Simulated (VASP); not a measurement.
All values below come from PBE GGA, VASP's PBE PAW potentials (set 64) (plane waves; VASP 6.6.1).

A VASP calculation is set up with these files.

File POSCAR:
```
HgTe
1
    0.0000000000     3.0278173067     3.0278173067
    3.0278173067     0.0000000000     3.0278173067
    3.0278173067     3.0278173067     0.0000000000
Hg Te
1 1
Direct
  0.0000000000   0.0000000000   0.0000000000
  0.2500000000   0.2500000000   0.2500000000
```

INCAR:
```
SYSTEM = HgTe
PREC = Accurate
ENCUT = 500
EDIFF = 1E-6
NELM = 100
ALGO = Normal
LREAL = .FALSE.
LASPH = .TRUE.
ISMEAR = 1
SIGMA = 0.1
GGA = PE
LMAXMIX = 6
LWAVE = .FALSE.
LCHARG = .FALSE.
IBRION = 2
ISIF = 3
NSW = 40
EDIFFG = -0.02
PSTRESS = 300
```

**KPOINTS**
```
Automatic mesh
0
Gamma
10 10 10
0 0 0
```

POTCAR, in this order: Hg Te (PBE.64 set). Program: vasp_std.

Energy and stress use the plane-wave basis of the starting cell. Unless said otherwise, spin-orbit coupling is left out, though it shifts the bands of the heavy elements here.

Question: Estimate the energy per atom (σ→0), volume per atom, band gap (on the k-mesh).

Answer: 
- energy per atom (σ→0) = -1.105 eV/atom
- band gap (on the k-mesh) = none (metal, semimetal or under 0.01 eV)
- volume per atom = 25.87 Å³/atom

File OSZICAR:
```
...
   4 F= 0.74772663E+01 E0= 0.74772890E+01  d E =-.123044E+00
       N       E                     dE             d eps       ncg     rms          rms(c)
DAV:   1    -0.221046870635E+01    0.13229E-01   -0.58782E-03  1377   0.105E+00    0.129E-01
DAV:   2    -0.221019186511E+01    0.27684E-03   -0.67233E-04  1362   0.453E-01    0.540E-02
DAV:   3    -0.221016588788E+01    0.25977E-04   -0.72845E-05  1297   0.982E-02    0.493E-02
DAV:   4    -0.221016338617E+01    0.25017E-05   -0.12250E-05  1352   0.367E-02    0.525E-03
DAV:   5    -0.221016335395E+01    0.32225E-07   -0.19464E-06   818   0.221E-02
   5 F= 0.74772426E+01 E0= 0.74772658E+01  d E =-.123068E+00
```

The compound is HgTe in the zinc blende structure. This run relaxes it under an external pressure of 30 GPa, where zinc blende is hypothetical: real HgTe changes to denser structures at far lower pressure. F and E0 on the numbered lines of OSZICAR include the pressure–volume term, and the energy per atom leaves it out. Symmetry was kept, so distortions that lower it aren't found.
